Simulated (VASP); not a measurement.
Calculation: PBE GGA, VASP's PBE PAW potentials (set 64) (plane waves; VASP).

VASP ran on this input.

### INCAR
```
ALGO = Normal
EDIFF = 1E-6
ENCUT = 520
GGA = PE
ISIF = 2
ISMEAR = 0
ISPIN = 2
LASPH = T
LCHARG = F
LMAXMIX = 4
LORBIT = 10
LREAL = F
LWAVE = F
MAGMOM = 0 0 0 0
NELM = 100
PREC = Accurate
SIGMA = 0.05
SYSTEM = CoO
```

**POSCAR**
```
CoO
1
    4.2600000000     2.1300000000     2.1300000000
    2.1300000000     4.2600000000     2.1300000000
    2.1300000000     2.1300000000     4.2600000000
Co O
2 2
Direct
  0.0000000000   0.0000000000   0.0000000000
  0.5000000000   0.5000000000   0.5000000000
  0.2500000000   0.2500000000   0.2500000000
  0.7500000000   0.7500000000   0.7500000000
```

**KPOINTS**
```
Automatic mesh
0
Gamma
8 8 8
0 0 0
```

POTCAR, in this order: Co O (PBE.64 set). Program: vasp_std.

What does the run give for the energy per atom (σ→0), cell moment, pressure, band gap (on the k-mesh)?

The energy per atom (σ→0) is -6.289 eV/atom, the cell moment is 0.00 μB and the band gap (on the k-mesh) is none (metal, semimetal or under 0.01 eV). The pressure comes out as -19.85 GPa.

### OSZICAR
```
...
DAV:  11    -0.251602911257E+02   -0.41374E-03   -0.32809E-03  5199   0.431E-01    0.286E-01
DAV:  12    -0.251605772324E+02   -0.28611E-03   -0.10214E-03  6232   0.274E-01    0.233E-01
DAV:  13    -0.251602902048E+02    0.28703E-03   -0.13966E-03  6369   0.467E-01    0.144E-01
DAV:  14    -0.251600196982E+02    0.27051E-03   -0.56076E-04  8516   0.301E-01    0.405E-02
DAV:  15    -0.251600065807E+02    0.13117E-04   -0.20794E-04  7520   0.210E-01    0.211E-02
DAV:  16    -0.251600016772E+02    0.49034E-05   -0.46316E-05  8432   0.701E-02    0.932E-03
DAV:  17    -0.251600023782E+02   -0.70095E-06   -0.35897E-06  4716   0.200E-02
   1 F= -.25160002E+02 E0= -.25154863E+02  d E =-.102789E-01  mag=     0.0000
```

The compound is CoO in the rock salt structure, in the doubled cell that AFM-II order needs. All starting moments were zero and the run stayed non-magnetic, so the energy, pressure and missing gap belong to that state and not to CoO's antiferromagnetic ground state. The cell was not relaxed at this level. The k-mesh is coarse (spacing up to 0.31 per Å, 2π included), so the numbers may not be converged in it. The run is one of a series of settings (MAGMOM = 0 0 0 0 against the base run), some of them coarse on purpose.
